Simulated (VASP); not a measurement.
Pt2SeS: relaxation of cell and atoms with LDA

Pt2SeS:

```xyz
4
Lattice="4.4159 0.0000 0.0000 -2.2080 3.8243 0.0000 0.0000 0.0000 4.6367" Properties=species:S:1:pos:R:3 pbc="T T T"
Pt    0.0000    2.5495    0.0000
Pt    2.2080    1.2748    0.0000
Se    0.0000    0.0000    0.0000
S     0.0000    0.0000    2.3184
```

The cell was built by a generator and needn't be a form met in nature.

- Program: VASP 6.6.1
- Task: relaxation of cell and atoms
- Functional: LDA
- Potentials or basis: VASP PAW LDA potentials, release 64 (Pt, Se, S)
- Cutoff: 600 eV
- k mesh: 7 × 7 × 6
- Occupations: gaussian, width 0.05 eV
- Spin: no spin polarisation
- Further INCAR settings: ALGO = Normal; EDIFF = 1e-06; IBRION = 2; EDIFFG = -0.01; NSW = 60; ISIF = 3

| Quantity | Value |
| --- | --- |
| Relaxed volume | 21.08 Å³/atom |
| Relaxed cell | a = 4.501 Å, b = 4.501 Å, c = 4.806 Å, α = 90.00°, β = 90.00°, γ = 120.00° |
| Space group after relaxing (to 0.05 Å) | P6/mmm (No. 191) |
| Energy gained by relaxing | 37.6 meV/atom |
| Ionic steps | 7 |
| Pressure after relaxing | 0.0 GPa |
| Band gap on the k mesh | none (metal or under the smearing width) |

The path:
| step | energy change (eV) | largest force (eV/Å) | pressure (GPa) | volume (Å³) |
| --- | --- | --- | --- | --- |
| 1 | 0.0000 | 0.0000 | 8.99 | 78.30 |
| 2 | 0.1065 | 0.0000 | -8.27 | 91.43 |
| 3 | -0.1372 | 0.0000 | 0.03 | 83.55 |
| 4 | -0.1373 | 0.0000 | 0.22 | 83.42 |
| 5 | -0.1498 | 0.0000 | 0.05 | 84.16 |
| 6 | -0.1501 | 0.0000 | -0.01 | 84.41 |
| 7 | -0.1502 | 0.0000 | 0.04 | 84.33 |

Final structure:
```
Pt Se S
1.0
     4.50132    0.00000    0.00000
    -2.25066    3.89826    0.00000
     0.00000    0.00000    4.80568
Pt Se S
2 1 1
Cartesian
  0.0000 2.5988 0.0000
  2.2507 1.2994 0.0000
  0.0000 0.0000 0.0000
  0.0000 0.0000 2.4028
```

Levels at points of the mesh, in eV from the Fermi level:
| k point | band 14 | band 15 | band 16 | band 17 | band 18 | band 19 |
| --- | --- | --- | --- | --- | --- | --- |
| (0.00, 0.00, 0.00) | -0.72 | -0.72 | -0.69 | 3.15 | 3.15 | 4.39 |
| (0.00, 0.00, 0.50) | -0.53 | 0.03 | 0.03 | 0.05 | 2.58 | 2.69 |

It took 3.9 min on 1 thread of Intel(R) Xeon(R) Platinum 8488C (Sapphire Rapids), with other jobs on the host, peak memory 0.23 GiB.

Spin-orbit coupling is left out, which matters for the levels of Pt.
